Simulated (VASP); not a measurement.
# B16N15 (a cell with a defect) in VASP: single point with PBE

Aim: the single point of B16N15 (a cell with a defect) with PBE.

Program: VASP 6.6.1. These are calculated values, not measurements. Logs are shortened: lines on timing, memory, paths and dates and some standing lists are left out, and cuts for length are marked.

## (1) The cell of the first run

The cell holds a defect, 31 atoms: a = 6.261 Å, b = 6.261 Å, c = 6.261 Å, α = 109.47°, β = 109.47°, γ = 109.47°.

## (2) Single point, PBE

INCAR reads:

```
ALGO = Normal
EDIFF = 1E-6
ENCUT = 520
GGA = PE
ISIF = 2
ISMEAR = 0
LASPH = T
LCHARG = F
LREAL = Auto
LUSENCCL = F
LWAVE = F
NBANDS = 82
NELECT = 120.0
NELM = 60
PREC = Accurate
SIGMA = 0.01
```

KPOINTS reads:

```
k-points
0
Gamma
  2 2 2
```

POSCAR reads:

```
B16N15
1.0
   -3.6150000000      3.6150000000     -3.6150000000
    3.6150000000      3.6150000000      3.6150000000
    3.6150000000     -3.6150000000     -3.6150000000
B N
16 15
Direct
    0.0000000000     -0.0567433565      0.0000000000
    0.3067433565      0.5567433565      0.3067433565
    0.5059197481      0.0086461504      0.5059197481
    0.7472735977      0.4913538496      0.7472735977
    0.6932566435      0.2500000000      0.0000000000
    0.0000000000      0.7440802519      0.2527264023
    0.2527264023      0.2500000000      0.4940802519
    0.5059197481      0.7559197481      0.7586461504
    0.4940802519      0.5027264023      0.0000000000
    0.7472735977     -0.0027264023      0.2413538496
    0.0000000000      0.5027264023      0.4940802519
    0.2413538496     -0.0027264023      0.7472735977
    0.2527264023      0.7440802519      0.0000000000
    0.4940802519      0.2500000000      0.2527264023
    0.7586461504      0.7559197481      0.5059197481
    0.0000000000      0.2500000000      0.6932566435
    0.2496541719      0.7469416147      0.2496541719
    0.5000000000      0.2500000000      0.5000000000
    0.7527125572      0.7530583853      0.7527125572
    0.7503458281      0.4972874428      0.0000000000
    0.0000000000      0.0003458281      0.2472874428
    0.2496541719      0.4996541719      0.4969416147
    0.5030583853      0.0027125572      0.7527125572
    0.5000000000      0.7500000000      0.0000000000
    0.7503458281      0.2500000000      0.2472874428
    0.0000000000      0.7500000000      0.5000000000
    0.2472874428      0.2500000000      0.7503458281
    0.2472874428      0.0003458281      0.0000000000
    0.4969416147      0.4996541719      0.2496541719
    0.7527125572      0.0027125572      0.5030583853
    0.0000000000      0.4972874428      0.7503458281
```

Potentials or basis: VASP PAW PBE potentials, release 64 (B, N).

Launch:

```sh
$ cat potpaw_PBE.64/B/POTCAR potpaw_PBE.64/N/POTCAR > POTCAR
$ mpirun -np 1 vasp_std > vasp.out
```

OUTCAR:

```text
EDIFF = 1E-6
   ENCUT = 520
   GGA = PE
   ISIF = 2
   ISMEAR = 0
   LASPH = T
   LREAL = Auto
   NELECT = 120.0
   NELM = 60
   PREC = Accurate

 ion  position               nearest neighbor table
   1  0.000  0.943  0.000-  19 1.47  21 1.47  28 1.47
   2  0.307  0.557  0.307-  17 1.47  22 1.47  29 1.47
   3  0.506  0.009  0.506-  18 1.54  23 1.56  30 1.56  17 1.62
   4  0.747  0.491  0.747-  18 1.54  20 1.56  31 1.56  19 1.62
   5  0.693  0.250  0.000-  20 1.47  23 1.47  25 1.47
   6  0.000  0.744  0.253-  26 1.54  20 1.56  17 1.56  21 1.62
   7  0.253  0.250  0.494-  18 1.54  21 1.56  22 1.56  27 1.62
   8  0.506  0.756  0.759-  24 1.54  23 1.56  19 1.56  22 1.62
   9  0.494  0.503  0.000-  24 1.54  27 1.56  29 1.56  20 1.62
  10  0.747  0.997  0.241-  24 1.54  21 1.56  25 1.56  30 1.62
  11  0.000  0.503  0.494-  26 1.54  25 1.56  22 1.56  31 1.62
  12  0.241  0.997  0.747-  26 1.54  28 1.56  27 1.56  23 1.62
  13  0.253  0.744  0.000-  24 1.54  17 1.56  31 1.56  28 1.62
  14  0.494  0.250  0.253-  18 1.54  28 1.56  29 1.56  25 1.62
  15  0.759  0.756  0.506-  26 1.54  19 1.56  30 1.56  29 1.62
  16  0.000  0.250  0.693-  27 1.47  30 1.47  31 1.47
  17  0.250  0.747  0.250-   2 1.47   6 1.56  13 1.56   3 1.62
  18  0.500  0.250  0.500-   3 1.54   4 1.54   7 1.54  14 1.54
  19  0.753  0.753  0.753-   1 1.47   8 1.56  15 1.56   4 1.62
  20  0.750  0.497  0.000-   5 1.47   4 1.56   6 1.56   9 1.62
  21  0.000  0.000  0.247-   1 1.47   7 1.56  10 1.56   6 1.62
  22  0.250  0.500  0.497-   2 1.47   7 1.56  11 1.56   8 1.62
  23  0.503  0.003  0.753-   5 1.47   3 1.56   8 1.56  12 1.62
  24  0.500  0.750  0.000-   8 1.54   9 1.54  10 1.54  13 1.54
  25  0.750  0.250  0.247-   5 1.47  10 1.56  11 1.56  14 1.62
  26  0.000  0.750  0.500-  15 1.54  11 1.54  12 1.54   6 1.54
  27  0.247  0.250  0.750-  16 1.47  12 1.56   9 1.56   7 1.62
  28  0.247  0.000  0.000-   1 1.47  12 1.56  14 1.56  13 1.62
  29  0.497  0.500  0.250-   2 1.47   9 1.56  14 1.56  15 1.62
  30  0.753  0.003  0.503-  16 1.47  15 1.56   3 1.56  10 1.62
  31  0.000  0.497  0.750-  16 1.47  13 1.56   4 1.56  11 1.62

  LATTYP: Found a body centered cubic cell.
 ALAT       =     7.2300000000

  Lattice vectors:

 A1 = (  -3.6150000000,   3.6150000000,  -3.6150000000)
 A2 = (   3.6150000000,   3.6150000000,   3.6150000000)
 A3 = (   3.6150000000,  -3.6150000000,  -3.6150000000)

Analysis of symmetry for initial positions (statically):
=====================================================================
 Subroutine PRICEL returns:
 Original cell was already a primitive cell.

 Routine SETGRP: Setting up the symmetry group for a
 body centered cubic supercell.

 Subroutine GETGRP returns: Found 24 space group operations
 (whereof  6 operations were pure point group operations)
 out of a pool of 48 trial point group operations.

The static configuration has the point symmetry C_3v.
 The point group associated with its full space group is T_d .

Analysis of symmetry for dynamics (positions and initial velocities):
=====================================================================
 Subroutine PRICEL returns:
 Original cell was already a primitive cell.

 Routine SETGRP: Setting up the symmetry group for a
 body centered cubic supercell.

 Subroutine GETGRP returns: Found 24 space group operations
 (whereof  6 operations were pure point group operations)
 out of a pool of 48 trial point group operations.

The dynamic configuration has the point symmetry C_3v.
 The point group associated with its full space group is T_d .

 Subroutine INISYM returns: Found 24 space group operations
 (whereof  6 operations are pure point group operations),
 and found     1 'primitive' translations

----------------------------------------------------------------------------------------

                                     Primitive cell

  volume of cell :     188.9665

  direct lattice vectors                    reciprocal lattice vectors
    -3.615000000  3.615000000 -3.615000000     0.000000000  0.138312586 -0.138312586
     3.615000000  3.615000000  3.615000000     0.138312586  0.138312586  0.000000000
     3.615000000 -3.615000000 -3.615000000     0.138312586  0.000000000 -0.138312586

  length of vectors
     6.261363669  6.261363669  6.261363669     0.195603536  0.195603536  0.195603536

  position of ions in fractional coordinates (direct lattice)
     0.000000000  0.943256644  0.000000000
     0.306743357  0.556743357  0.306743357
     0.505919748  0.008646150  0.505919748
     0.747273598  0.491353850  0.747273598
     0.693256643  0.250000000  0.000000000
     0.000000000  0.744080252  0.252726402
[... 23 lines left out ...]
     0.752712557  0.002712557  0.503058385
     0.000000000  0.497287443  0.750345828

  ion indices of the primitive-cell ions
   primitive index   ion index
                 1           1
                 2           2
                 3           3
                 4           4
                 5           5
                 6           6
[... 23 lines left out ...]
                30          30
                31          31

----------------------------------------------------------------------------------------

 KPOINTS: k-points

Automatic generation of k-mesh.
 Grid dimensions read from file:
 generate k-points for:    2    2    2

 Generating k-lattice:

  Cartesian coordinates                     Fractional coordinates (reciprocal lattice)
     0.000000000  0.069156293 -0.069156293     0.500000000  0.000000000  0.000000000
     0.069156293  0.069156293  0.000000000     0.000000000  0.500000000  0.000000000
     0.069156293  0.000000000 -0.069156293     0.000000000  0.000000000  0.500000000

  Length of vectors
     0.097801768  0.097801768  0.097801768

  Shift w.r.t. Gamma in fractional coordinates (k-lattice)
     0.000000000  0.000000000  0.000000000

 Subroutine IBZKPT returns following result:
 ===========================================

 Found      3 irreducible k-points:

 Following reciprocal coordinates:
            Coordinates               Weight
  0.000000  0.000000  0.000000      1.000000
  0.500000  0.000000  0.000000      6.000000
  0.500000  0.500000  0.500000      1.000000
   k-points           NKPTS =      3   k-points in BZ     NKDIM =      3   number of bands    NBANDS=     82
   number of dos      NEDOS =    301   number of ions     NIONS =     31
   total plane-waves  NPLWV = 110592
   dimension x,y,z NGX =    48 NGY =   48 NGZ =   48
   dimension x,y,z NGXF=    96 NGYF=   96 NGZF=   96
   ions per type =              16  15
   NGX,Y,Z   is equivalent  to a cutoff of  12.74, 12.74, 12.74 a.u.
   NGXF,Y,Z  is equivalent  to a cutoff of  25.49, 25.49, 25.49 a.u.
 SYSTEM =  unknown system
   PREC   = accura    normal or accurate (medium, high low for compatibility)
   ISTART =      0    job   : 0-new  1-cont  2-samecut
   ICHARG =      2    charge: 1-file 2-atom 10-const
   ISPIN  =      1    spin polarized calculation?
   LNONCOLLINEAR =      F non collinear calculations
   LSORBIT =      F    spin-orbit coupling
   LASPH  =      T    aspherical Exc in radial PAW
   ENCUT  =  520.0 eV  38.22 Ry    6.18 a.u.  11.64 11.64 11.64*2*pi/ulx,y,z
   NELM   =     60;   NELMIN=  2; NELMDL= -5     # of ELM steps
   EDIFF  = 0.1E-05   stopping-criterion for ELM
   LREAL  =      T    real-space projection
   EDIFFG = 0.1E-04   stopping-criterion for IOM
   NSW    =      0    number of steps for IOM
   IBRION =     -1    ionic relax: 0-MD 1-quasi-New 2-CG
   NFREE  =      0    steps in history (QN), initial steepest desc. (CG)
   ISIF   =      2    stress and relaxation
   ISYM   =      2    0-nonsym 1-usesym 2-fastsym
   POTIM  = 0.5000    time-step for ionic-motion
   TEBEG  =    0.0;   TEEND  =   0.0 temperature during run
   PSTRESS=    0.0 pullay stress
   NELECT =     120.0000    total number of electrons
   NUPDOWN=      -1.0000    fix difference up-down
   EMIN   =  10.00;   EMAX   =-10.00  energy-range for DOS
   EFERMI =   0.00;   METHOD = LEGACY
   ISMEAR =     0;   SIGMA  =   0.01  broadening in eV -4-tet -1-fermi 0-gaus
   EFERMI_NEDOS =   21; number of points for ismear=-14 and -15
   IALGO  =     38    algorithm
   IMIX   =      4    mixing-type and parameters
     AMIX     =   0.40;   BMIX     =  1.00
     AMIX_MAG =   1.60;   BMIX_MAG =  1.00
  volume/ion in A,a.u.               =       6.10        41.14
  Fermi-wavevector in a.u.,A,eV,Ry     =   1.407150  2.659127 26.940489  1.980070
  Thomas-Fermi vector in A             =   2.529438
   LORBIT       =      0    0 simple, 1 ext, 2 COOP (PROOUT), +10 PAW based schemes
   GGA     = PE    functional components
   LHFCALC =     F    Hartree Fock is set to
   AEXX    =    0.0000 exact exchange contribution
   IVDW    =     0    specifies the selected vdW correction
   LEPSILON=     F    determine dielectric tensor
   LRPA    =     F    only Hartree local field effects (RPA)
 non-spin polarized calculation
 Gauss-broadening in eV      SIGMA  =   0.01
  energy-cutoff  :      520.00
  volume of cell :      188.97
 maximum number of plane-waves:      5096
 NGX is ok and might be reduce to    48
   NGX = 23   NGY = 23   NGZ = 23

 number of electron     120.0000022 magnetization

 Free energy of the ion-electron system (eV)
  ---------------------------------------------------
  ext. energy  EPLUGINS =         0.00000000
  ---------------------------------------------------
  free energy    TOTEN  =      -290.51046607 eV

  energy without entropy =     -290.51046607  energy(sigma->0) =     -290.51046607

 E-fermi :   6.4461     XC(G=0): -12.3932

 val. band max:        6.3909542950   @ k =   0.5000   0.0000   0.0000
 cond. band min:       7.8382646190   @ k =   0.0000   0.0000   0.0000
 fundamental gap:      1.4473103240
 Fermi energy:         6.4460696109

 k-point     1 :       0.0000    0.0000    0.0000
  band No.  band energies     occupation
      1     -13.0796      2.00000
      2      -9.8493      2.00000
      3      -9.8493      2.00000
      4      -9.8493      2.00000
      5      -9.6461      2.00000
      6      -9.6461      2.00000
[... 64 lines left out ...]
     71      16.4702      0.00000
     72      16.4702      0.00000

 k-point     2 :       0.5000    0.0000    0.0000
  band No.  band energies     occupation
      1     -12.2393      2.00000
      2     -12.0138      2.00000
      3     -10.5449      2.00000
      4     -10.5025      2.00000
      5     -10.3688      2.00000
      6      -9.9759      2.00000
[... 64 lines left out ...]
     71      15.9171      0.00000
     72      16.0260      0.00000

 k-point     3 :       0.5000    0.5000    0.5000
  band No.  band energies     occupation
      1     -11.3603      2.00000
      2     -11.3603      2.00000
      3     -11.3603      2.00000
      4     -11.2286      2.00000
      5     -11.2286      2.00000
      6     -10.4864      2.00000
[... 64 lines left out ...]
     71      16.6938      0.00000
     72      16.7689      0.00000
 [bands above 72 left out]

------------------------ aborting loop because EDIFF is reached ----------------------------------------

  FORCE on cell =-STRESS in cart. coord.  units (eV):
  Direction    XX          YY          ZZ          XY          YZ          ZX
  --------------------------------------------------------------------------------------
  -------------------------------------------------------------------------------------
  Total      -22.9710063    -22.9710063    -22.9710063      0.0000000      0.0000000     -0.0000000
  in kB     -194.7626642   -194.7626642   -194.7626642      0.0000000      0.0000000     -0.0000000
  external PRESSURE =    -194.7626642 kB  Pullay stress =       0.0000000 kB

 VOLUME and BASIS-vectors are now :
 -----------------------------------------------------------------------------
  energy-cutoff  :      520.00
  volume of cell :      188.97
      direct lattice vectors                 reciprocal lattice vectors
    -3.615000000  3.615000000 -3.615000000     0.000000000  0.138312586 -0.138312586
     3.615000000  3.615000000  3.615000000     0.138312586  0.138312586  0.000000000
     3.615000000 -3.615000000 -3.615000000     0.138312586  0.000000000 -0.138312586

 POSITION                                       TOTAL-FORCE (eV/Angst)
 -----------------------------------------------------------------------------------
      3.40987      3.40987      3.40987         0.003018      0.003018      0.003018
      2.01263      2.01263     -0.20513        -0.003018     -0.003018      0.003018
      0.03126      0.03126     -3.62654        -0.006014     -0.006014     -0.002207
      1.77624      1.77624     -3.62654         0.006014      0.006014     -0.002207
     -1.60237      3.40987     -1.60237        -0.003018      0.003018     -0.003018
      3.60346      1.77624      1.77624        -0.002207      0.006014      0.006014
[... 23 lines left out ...]
     -0.89269      0.91231     -4.52981        -0.005721     -0.006428      0.005721
      4.51019     -0.91481     -0.91481         0.006428      0.005721      0.005721
 -----------------------------------------------------------------------------------
    total drift:                                0.000004      0.000003     -0.000004

  FREE ENERGIE OF THE ION-ELECTRON SYSTEM (eV)
  ---------------------------------------------------
  free  energy   TOTEN  =      -290.5104660699 eV

  energy  without entropy=     -290.5104660699  energy(sigma->0) =     -290.51046607
```

Run time: 49 s. Hardware: 1 × NVIDIA H100 80GB with 1 thread of AMD EPYC 7R13 (Zen 3), shared host; peak memory 1.4 GiB.

Results:

| Property | Result |
| --- | --- |
| Free energy | -290.5105 eV |
| Largest force | 0.010 eV/Å |

Forces on the atoms (eV/Å):
```
B    0.003  0.003  0.003
B   -0.003 -0.003  0.003
B   -0.006 -0.006 -0.002
B    0.006  0.006 -0.002
B   -0.003  0.003 -0.003
B   -0.002  0.006  0.006
B    0.006 -0.006  0.002
B   -0.006  0.002  0.006
B   -0.006 -0.002 -0.006
B    0.006  0.002 -0.006
B   -0.002 -0.006 -0.006
B    0.002  0.006 -0.006
B    0.006 -0.002  0.006
B   -0.006  0.006  0.002
B    0.002 -0.006  0.006
B    0.003 -0.003 -0.003
N    0.006  0.006  0.006
N    0.000  0.000  0.000
N   -0.006 -0.006  0.006
N    0.006  0.006  0.006
N    0.006 -0.006 -0.006
N    0.006 -0.006 -0.006
N   -0.006 -0.006  0.006
N    0.000  0.000  0.000
N    0.006 -0.006 -0.006
N    0.000  0.000  0.000
N   -0.006  0.006 -0.006
N   -0.006  0.006 -0.006
N   -0.006  0.006 -0.006
N   -0.006 -0.006  0.006
N    0.006  0.006  0.006
```

Caveat: the k points lie up to 0.61 Å⁻¹ apart; the cell carries a net charge on a neutralising background, which shifts energy and pressure; the cell is charged against a uniform background, so pressure and absolute levels hang on convention.
